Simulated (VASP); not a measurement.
A run of VASP 6.6.1 is set up as follows.

Contents of INCAR:

```
SYSTEM = MgHOF
ALGO = Normal ; EDIFF = 1E-6
ENCUT = 520 ; GGA = PE
ISIF = 2 ; ISMEAR = 0
LASPH = .True. ; LCHARG = .False.
LREAL = .False. ; LWAVE = .False.
NBANDS = 16 ; NELM = 100
PREC = Accurate ; SIGMA = 0.01
```

KPOINTS

```
k-points
0
Gamma
  1 1 1
  0 0 0
```

The input POSCAR:

```
MgHOF
1.0
   10.0000000000      0.0000000000      0.0000000000
    0.0000000000     14.0000000000      0.0000000000
    0.0000000000      0.0000000000     10.0000000000
O Mg F H
1 1 1 1
Direct
    0.4949210000      0.5898030000      0.4756660000
    0.4968670000      0.4667010000      0.5049400000
    0.4901560000      0.3427780000      0.5375320000
    0.5166370000      0.6599220000      0.4735000000
```

Potentials or basis: VASP PAW PBE potentials, release 64 (O, Mg, F, H).

Run with:

```bash
$ cat potpaw_PBE.64/O/POTCAR potpaw_PBE.64/Mg/POTCAR potpaw_PBE.64/F/POTCAR potpaw_PBE.64/H/POTCAR > POTCAR
$ mpirun -np 1 vasp_gam > vasp.out
```

**Question.** What does it give for the largest force?

**Answer.** 2.601 eV/Å.

**Question.** What does it give for the gap between the frontier levels?

**Answer.** 4.41 eV.

Forces on the atoms (eV/Å):
```
O    0.443  2.559 -0.153
Mg   0.006 -0.405  0.117
F    0.005 -0.002 -0.019
H   -0.455 -2.152  0.055
```

The PBE single point behind this (4 atoms in its input) took 1.9 min on one MPI rank of AMD EPYC 7R43 (Zen 3). The host was shared, so the time is rough.
